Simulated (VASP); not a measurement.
# Rb2NaScF6 (Fm-3m) in VASP: further runs

Rb2NaScF6 is run at these levels: PBEsol; tasks: single point, relaxation of cell and atoms.

Program: VASP 6.6.1. These are calculated values, not measurements. Logs are shortened: lines on timing, memory, paths and dates and some standing lists are left out, and cuts for length are marked.

### 1 The cell of the first run

Symmetry: Fm-3m, No. 225, cubic system. The conventional cell has a = 8.579 Å, b = 8.579 Å, c = 8.579 Å, α = 90.00°, β = 90.00°, γ = 90.00°. Rb (site symmetry -43m) has 12 F at 3.04 Å and 4 Sc at 3.71 Å and 4 Na at 3.71 Å within 4.0 Å. Within 2.7 Å of Sc (site symmetry m-3m) lie 6 F at 2.01 Å. Within 2.7 Å of F (site symmetry 4mm) lie 1 Sc at 2.01 Å and 1 Na at 2.28 Å. Within 3.0 Å of Na (site symmetry m-3m) lie 6 F at 2.28 Å.

### 2 Single point, PBEsol

The input, INCAR:

```
SYSTEM = Rb2NaScF6
  ALGO = Normal
  EDIFF = 1E-6
  ENCUT = 520
  GGA = PS
  ISIF = 2
  ISMEAR = -1
  LASPH = .TRUE.
  LCHARG = .TRUE.
  LELF = .TRUE.
  LREAL = .FALSE.
  LVHAR = .TRUE.
  LWAVE = .FALSE.
  NBANDS = 50
  NELM = 60
  PREC = Accurate
  SIGMA = 0.1
```

The input, KPOINTS:

```
k-points
0
G
  5 5 5
  0 0 0
```

The input, POSCAR:

```
Rb2NaScF6
1.0
    0.0000000000      4.2893776287      4.2893776287
    4.2893776287      0.0000000000      4.2893776287
    4.2893776287      4.2893776287      0.0000000000
Rb Sc F Na
2 1 6 1
Direct
    0.2500000000      0.2500000000      0.2500000000
    0.7500000000      0.7500000000      0.7500000000
    0.0000000000      0.0000000000      0.0000000000
    0.7655336062      0.2344663938      0.2344663938
    0.2344663938      0.7655336062      0.2344663938
    0.2344663938      0.7655336062      0.7655336062
    0.7655336062      0.2344663938      0.7655336062
    0.2344663938      0.2344663938      0.7655336062
    0.7655336062      0.7655336062      0.2344663938
    0.5000000000      0.5000000000      0.5000000000
```

Potentials or basis: VASP PAW PBE potentials, release 64 (Rb_sv, Sc_sv, F, Na_pv).

Started as:

```sh
$ cat potpaw_PBE.64/Rb_sv/POTCAR potpaw_PBE.64/Sc_sv/POTCAR potpaw_PBE.64/F/POTCAR potpaw_PBE.64/Na_pv/POTCAR > POTCAR
$ mpirun -np 1 vasp_std > vasp.out
```

OUTCAR:

```text
SYSTEM = Rb2NaScF6
   EDIFF = 1E-6
   ENCUT = 520
   GGA = PS
   ISIF = 2
   ISMEAR = -1
   LASPH = .TRUE.
   LREAL = .FALSE.
   NELM = 60
   PREC = Accurate

 ion  position               nearest neighbor table
   1  0.250  0.250  0.250-   4 3.04   7 3.04   9 3.04   5 3.04   6 3.04   9 3.04   6 3.04   7 3.04
                             8 3.04   4 3.04   5 3.04   8 3.04   3 3.71  10 3.71   3 3.71   3 3.71
   2  0.750  0.750  0.750-   6 3.04   7 3.04   9 3.04   4 3.04   5 3.04   9 3.04   4 3.04   7 3.04
                             8 3.04   5 3.04   6 3.04   8 3.04  10 3.71   3 3.71  10 3.71  10 3.71
   3  0.000  0.000  0.000-   4 2.01   5 2.01   6 2.01   7 2.01   8 2.01   9 2.01   1 3.71   2 3.71
                             2 3.71   2 3.71   2 3.71   1 3.71   1 3.71   1 3.71
   4  0.766  0.234  0.234-   3 2.01  10 2.28   1 3.04   2 3.04   2 3.04   1 3.04
   5  0.234  0.766  0.234-   3 2.01  10 2.28   1 3.04   2 3.04   2 3.04   1 3.04
   6  0.234  0.766  0.766-   3 2.01  10 2.28   2 3.04   2 3.04   1 3.04   1 3.04
   7  0.766  0.234  0.766-   3 2.01  10 2.28   2 3.04   2 3.04   1 3.04   1 3.04
   8  0.234  0.234  0.766-   3 2.01  10 2.28   1 3.04   2 3.04   2 3.04   1 3.04
   9  0.766  0.766  0.234-   3 2.01  10 2.28   2 3.04   2 3.04   1 3.04   1 3.04
  10  0.500  0.500  0.500-   4 2.28   5 2.28   6 2.28   7 2.28   8 2.28   9 2.28   1 3.71   2 3.71
                             1 3.71   1 3.71   1 3.71   2 3.71   2 3.71   2 3.71

  LATTYP: Found a face centered cubic cell.
 ALAT       =     8.5787552574

  Lattice vectors:

 A1 = (   0.0000000000,   4.2893776287,   4.2893776287)
 A2 = (   4.2893776287,   0.0000000000,   4.2893776287)
 A3 = (   4.2893776287,   4.2893776287,   0.0000000000)

Analysis of symmetry for initial positions (statically):
=====================================================================
 Subroutine PRICEL returns:
 Original cell was already a primitive cell.

 Routine SETGRP: Setting up the symmetry group for a
 face centered cubic supercell.

 Subroutine GETGRP returns: Found 48 space group operations
 (whereof 48 operations were pure point group operations)
 out of a pool of 48 trial point group operations.

The static configuration has the point symmetry O_h .

Analysis of symmetry for dynamics (positions and initial velocities):
=====================================================================
 Subroutine PRICEL returns:
 Original cell was already a primitive cell.

 Routine SETGRP: Setting up the symmetry group for a
 face centered cubic supercell.

 Subroutine GETGRP returns: Found 48 space group operations
 (whereof 48 operations were pure point group operations)
 out of a pool of 48 trial point group operations.

The dynamic configuration has the point symmetry O_h .

 Subroutine INISYM returns: Found 48 space group operations
 (whereof 48 operations are pure point group operations),
 and found     1 'primitive' translations

----------------------------------------------------------------------------------------

                                     Primitive cell

  volume of cell :     157.8385

  direct lattice vectors                    reciprocal lattice vectors
     0.000000000  4.289377629  4.289377629    -0.116567027  0.116567027  0.116567027
     4.289377629  0.000000000  4.289377629     0.116567027 -0.116567027  0.116567027
     4.289377629  4.289377629  0.000000000     0.116567027  0.116567027 -0.116567027

  length of vectors
     6.066096017  6.066096017  6.066096017     0.201900014  0.201900014  0.201900014

  position of ions in fractional coordinates (direct lattice)
     0.250000000  0.250000000  0.250000000
     0.750000000  0.750000000  0.750000000
     0.000000000  0.000000000  0.000000000
     0.765533606  0.234466394  0.234466394
     0.234466394  0.765533606  0.234466394
     0.234466394  0.765533606  0.765533606
     0.765533606  0.234466394  0.765533606
     0.234466394  0.234466394  0.765533606
     0.765533606  0.765533606  0.234466394
     0.500000000  0.500000000  0.500000000

  ion indices of the primitive-cell ions
   primitive index   ion index
                 1           1
                 2           2
                 3           3
                 4           4
                 5           5
                 6           6
                 7           7
                 8           8
                 9           9
                10          10

----------------------------------------------------------------------------------------

 KPOINTS: k-points

Automatic generation of k-mesh.
 Grid dimensions read from file:
 generate k-points for:    5    5    5

 Generating k-lattice:

  Cartesian coordinates                     Fractional coordinates (reciprocal lattice)
    -0.023313405  0.023313405  0.023313405     0.200000000  0.000000000  0.000000000
     0.023313405 -0.023313405  0.023313405     0.000000000  0.200000000  0.000000000
     0.023313405  0.023313405 -0.023313405     0.000000000  0.000000000  0.200000000

  Length of vectors
     0.040380003  0.040380003  0.040380003

  Shift w.r.t. Gamma in fractional coordinates (k-lattice)
     0.000000000  0.000000000  0.000000000

 Subroutine IBZKPT returns following result:
 ===========================================

 Found     10 irreducible k-points:

 Following reciprocal coordinates:
            Coordinates               Weight
  0.000000  0.000000  0.000000      1.000000
  0.200000  0.000000  0.000000      8.000000
  0.400000  0.000000  0.000000      8.000000
  0.200000  0.200000  0.000000      6.000000
  0.400000  0.200000  0.000000     24.000000
 -0.400000  0.200000  0.000000     24.000000
 -0.200000  0.200000  0.000000     12.000000
  0.400000  0.400000  0.000000      6.000000
 -0.400000  0.400000  0.000000     12.000000
 -0.400000  0.400000  0.200000     24.000000
   k-points           NKPTS =     10   k-points in BZ     NKDIM =     10   number of bands    NBANDS=     50
   number of dos      NEDOS =    301   number of ions     NIONS =     10
   total plane-waves  NPLWV = 110592
   dimension x,y,z NGX =    48 NGY =   48 NGZ =   48
   dimension x,y,z NGXF=    96 NGYF=   96 NGZF=   96
   ions per type =               2   1   6   1
   NGX,Y,Z   is equivalent  to a cutoff of  13.15, 13.15, 13.15 a.u.
   NGXF,Y,Z  is equivalent  to a cutoff of  26.31, 26.31, 26.31 a.u.
 SYSTEM =  Rb2NaScF6
   PREC   = accura    normal or accurate (medium, high low for compatibility)
   ISTART =      0    job   : 0-new  1-cont  2-samecut
   ICHARG =      2    charge: 1-file 2-atom 10-const
   ISPIN  =      1    spin polarized calculation?
   LNONCOLLINEAR =      F non collinear calculations
   LSORBIT =      F    spin-orbit coupling
   LASPH  =      T    aspherical Exc in radial PAW
   ENCUT  =  520.0 eV  38.22 Ry    6.18 a.u.  11.28 11.28 11.28*2*pi/ulx,y,z
   NELM   =     60;   NELMIN=  2; NELMDL= -5     # of ELM steps
   EDIFF  = 0.1E-05   stopping-criterion for ELM
   LREAL  =      F    real-space projection
   EDIFFG = 0.1E-04   stopping-criterion for IOM
   NSW    =      0    number of steps for IOM
   IBRION =     -1    ionic relax: 0-MD 1-quasi-New 2-CG
   NFREE  =      0    steps in history (QN), initial steepest desc. (CG)
   ISIF   =      2    stress and relaxation
   ISYM   =      2    0-nonsym 1-usesym 2-fastsym
   POTIM  = 0.5000    time-step for ionic-motion
   TEBEG  =    0.0;   TEEND  =   0.0 temperature during run
   PSTRESS=    0.0 pullay stress
   NELECT =      78.0000    total number of electrons
   NUPDOWN=      -1.0000    fix difference up-down
   EMIN   =  10.00;   EMAX   =-10.00  energy-range for DOS
   EFERMI =   0.00;   METHOD = LEGACY
   ISMEAR =    -1;   SIGMA  =   0.10  broadening in eV -4-tet -1-fermi 0-gaus
   EFERMI_NEDOS =   21; number of points for ismear=-14 and -15
   IALGO  =     38    algorithm
   IMIX   =      4    mixing-type and parameters
     AMIX     =   0.40;   BMIX     =  1.00
     AMIX_MAG =   1.60;   BMIX_MAG =  1.00
  volume/ion in A,a.u.               =      15.78       106.51
  Fermi-wavevector in a.u.,A,eV,Ry     =   1.294301  2.445875 22.792699  1.675216
  Thomas-Fermi vector in A             =   2.425893
   LORBIT       =      0    0 simple, 1 ext, 2 COOP (PROOUT), +10 PAW based schemes
   GGA     = PS    functional components
   LHFCALC =     F    Hartree Fock is set to
   AEXX    =    0.0000 exact exchange contribution
   IVDW    =     0    specifies the selected vdW correction
   LEPSILON=     F    determine dielectric tensor
   LRPA    =     F    only Hartree local field effects (RPA)
 non-spin polarized calculation
  energy-cutoff  :      520.00
  volume of cell :      157.84
 maximum number of plane-waves:      4279
 NGX is ok and might be reduce to    48
   NGX = 23   NGY = 23   NGZ = 23

 number of electron      78.0000031 magnetization

 Free energy of the ion-electron system (eV)
  ---------------------------------------------------
  ext. energy  EPLUGINS =         0.00000000
  ---------------------------------------------------
  free energy    TOTEN  =       -54.98097628 eV

  energy without entropy =      -54.98097628  energy(sigma->0) =      -54.98097628

 E-fermi :   0.1463     XC(G=0):  -9.3259

 val. band max:       -2.3925817867   @ k =   0.0000   0.0000   0.0000
 cond. band min:       4.6616747501   @ k =   0.0000   0.0000   0.0000
 fundamental gap:      7.0542565368
 Fermi energy:         0.1463038220

 k-point     1 :       0.0000    0.0000    0.0000
  band No.  band energies     occupation
      1     -47.7383      2.00000
      2     -26.7941      2.00000
      3     -26.7941      2.00000
      4     -26.7941      2.00000
      5     -24.7910      2.00000
      6     -24.7181      2.00000
[... 42 lines left out ...]
     49       7.6644      0.00000
     50       7.6644      0.00000
[... 475 lines left out ...]
     49       8.5700      0.00000
     50       8.8801      0.00000

------------------------ aborting loop because EDIFF is reached ----------------------------------------

  FORCE on cell =-STRESS in cart. coord.  units (eV):
  Direction    XX          YY          ZZ          XY          YZ          ZX
  --------------------------------------------------------------------------------------
  -------------------------------------------------------------------------------------
  Total        0.2086320      0.2086320      0.2086320     -0.0000000     -0.0000000      0.0000000
  in kB        2.1177699      2.1177699      2.1177699     -0.0000000     -0.0000000      0.0000000
  external PRESSURE =       2.1177699 kB  Pullay stress =       0.0000000 kB

 VOLUME and BASIS-vectors are now :
 -----------------------------------------------------------------------------
  energy-cutoff  :      520.00
  volume of cell :      157.84
      direct lattice vectors                 reciprocal lattice vectors
     0.000000000  4.289377629  4.289377629    -0.116567027  0.116567027  0.116567027
     4.289377629  0.000000000  4.289377629     0.116567027 -0.116567027  0.116567027
     4.289377629  4.289377629  0.000000000     0.116567027  0.116567027 -0.116567027

 POSITION                                       TOTAL-FORCE (eV/Angst)
 -----------------------------------------------------------------------------------
      2.14469      2.14469      2.14469        -0.000000      0.000000      0.000000
      6.43407      6.43407      6.43407        -0.000000      0.000000     -0.000000
      0.00000      0.00000      0.00000        -0.000000      0.000000     -0.000000
      2.01143      4.28938      4.28938         0.080123      0.000000      0.000000
      4.28938      2.01143      4.28938        -0.000000      0.080123      0.000000
      6.56733      4.28938      4.28938        -0.080123      0.000000      0.000000
      4.28938      6.56733      4.28938        -0.000000     -0.080123      0.000000
      4.28938      4.28938      2.01143        -0.000000      0.000000      0.080123
      4.28938      4.28938      6.56733        -0.000000      0.000000     -0.080123
      4.28938      4.28938      4.28938        -0.000000      0.000000      0.000000
 -----------------------------------------------------------------------------------
    total drift:                               -0.000000     -0.000000      0.000000

  FREE ENERGIE OF THE ION-ELECTRON SYSTEM (eV)
  ---------------------------------------------------
  free  energy   TOTEN  =       -54.9809762845 eV

  energy  without entropy=      -54.9809762845  energy(sigma->0) =      -54.98097628
```

Wall time 2.9 min (1 thread of Oxide Virtual Turin-like, shared host); peak memory 0.32 GiB.

Results:

* Free energy: -54.9810 eV
* Pressure: 0.2 GPa
* Largest force: 0.080 eV/Å
* Band gap on the k mesh: 7.05 eV

Forces in eV/Å, atoms in the order of the input:
```
Rb   0.000  0.000  0.000
Rb   0.000  0.000  0.000
Sc   0.000  0.000  0.000
F    0.080  0.000  0.000
F    0.000  0.080  0.000
F   -0.080  0.000  0.000
F    0.000 -0.080  0.000
F    0.000  0.000  0.080
F    0.000  0.000 -0.080
Na   0.000  0.000  0.000
```

Caveat: the PAW data sets were made with another functional, which shifts forces and pressure a little; an odd mesh through Γ misses points on the zone boundary, where band edges can lie.

### 3 Relaxation of cell and atoms, PBEsol

The input, INCAR:

```
SYSTEM = Rb2NaScF6
ALGO = Normal
EDIFF = 1E-6
EDIFFG = -0.01
ENCUT = 600
GGA = PS
IBRION = 2
ISIF = 3
ISMEAR = -1
LASPH = .True.
LCHARG = .False.
LREAL = .False.
LWAVE = .False.
NELM = 80
NSW = 60
PREC = Accurate
SIGMA = 0.1
```

The input, KPOINTS:

```
k-points
0
Gamma
  5 5 5
  0 0 0
```

The input, POSCAR:

```
Rb2NaScF6
1.0
    0.0000000000      4.2872080000      4.2872080000
    4.2872080000      0.0000000000      4.2872080000
    4.2872080000      4.2872080000      0.0000000000
Rb Sc F Na
2 1 6 1
Direct
    0.2500000000      0.2500000000      0.2500000000
    0.7500000000      0.7500000000      0.7500000000
    0.0000000000      0.0000000000      0.0000000000
    0.7658000000      0.2342000000      0.2342000000
    0.2342000000      0.7658000000      0.2342000000
    0.2342000000      0.7658000000      0.7658000000
    0.7658000000      0.2342000000      0.7658000000
    0.2342000000      0.2342000000      0.7658000000
    0.7658000000      0.7658000000      0.2342000000
    0.5000000000      0.5000000000      0.5000000000
```

Potentials or basis: VASP PAW PBE potentials, release 64 (Rb_sv, Sc_sv, F, Na_pv).

Started as:

```sh
$ cat potpaw_PBE.64/Rb_sv/POTCAR potpaw_PBE.64/Sc_sv/POTCAR potpaw_PBE.64/F/POTCAR potpaw_PBE.64/Na_pv/POTCAR > POTCAR
$ mpirun -np 1 vasp_std > vasp.out
```

It took 7.1 min on 1 thread of Oxide Virtual Turin-like, shared host; peak memory 0.35 GiB.

It converged, with:

```yaml
Free_energy: -54.9934 eV
Relaxed_volume: 15.80 Å³/atom
Relaxed_cell: a = 6.068 Å, b = 6.068 Å, c = 6.068 Å, α = 60.00°, β = 60.00°, γ = 60.00°
Space_group_after_relaxing_to_0.1_Å: Fm-3m (No. 225)
Energy_gained_by_relaxing: 0.3 meV/atom
Ionic_steps: 5
Pressure_after_relaxing: -0.1 GPa
Largest_force_after_relaxing: 0.008 eV/Å
Band_gap_on_the_k_mesh: 7.05 eV
```

Forces in eV/Å, atoms in the order of the input:
```
Rb   0.000  0.000  0.000
Rb   0.000  0.000  0.000
Sc   0.000  0.000  0.000
F    0.008  0.000  0.000
F    0.000  0.008  0.000
F   -0.008  0.000  0.000
F    0.000 -0.008  0.000
F    0.000  0.000  0.008
F    0.000  0.000 -0.008
Na   0.000  0.000  0.000
```

Step by step:
```tsv
step	energy change (eV)	largest force (eV/Å)	pressure (GPa)	volume (Å³)
1	0.0000	0.1351	0.36	157.60
2	-0.0023	0.0263	-0.28	158.41
3	-0.0026	0.0156	-0.09	158.19
4	-0.0026	0.0133	-0.12	158.20
5	-0.0028	0.0075	-0.09	157.98
```

Final structure:
```cif
data_structure
_symmetry_space_group_name_H-M 'P 1'
_symmetry_Int_Tables_number 1
_cell_length_a 6.0679
_cell_length_b 6.0679
_cell_length_c 6.0679
_cell_angle_alpha 60.000
_cell_angle_beta 60.000
_cell_angle_gamma 60.000
_cell_volume 157.98
loop_
_atom_site_label
_atom_site_type_symbol
_atom_site_fract_x
_atom_site_fract_y
_atom_site_fract_z
_atom_site_occupancy
Rb1 Rb 0.25000 0.25000 0.25000 1
Rb2 Rb 0.75000 0.75000 0.75000 1
Sc1 Sc 0.00000 0.00000 0.00000 1
F1 F 0.76512 0.23488 0.23488 1
F2 F 0.23488 0.76512 0.23488 1
F3 F 0.23488 0.76512 0.76512 1
F4 F 0.76512 0.23488 0.76512 1
F5 F 0.23488 0.23488 0.76512 1
F6 F 0.76512 0.76512 0.23488 1
Na1 Na 0.50000 0.50000 0.50000 1
```

Levels at points of the mesh, in eV from the valence-band top:
```tsv
k point	band 36	band 37	band 38	band 39	band 40	band 41	band 42	band 43
(0.00, 0.00, 0.00)	-0.19	0.00	0.00	0.00	7.05	7.12	7.12	7.12
```

Caveat: the PAW data sets were made with another functional, which shifts forces and pressure a little; an odd mesh through Γ misses points on the zone boundary, where band edges can lie.
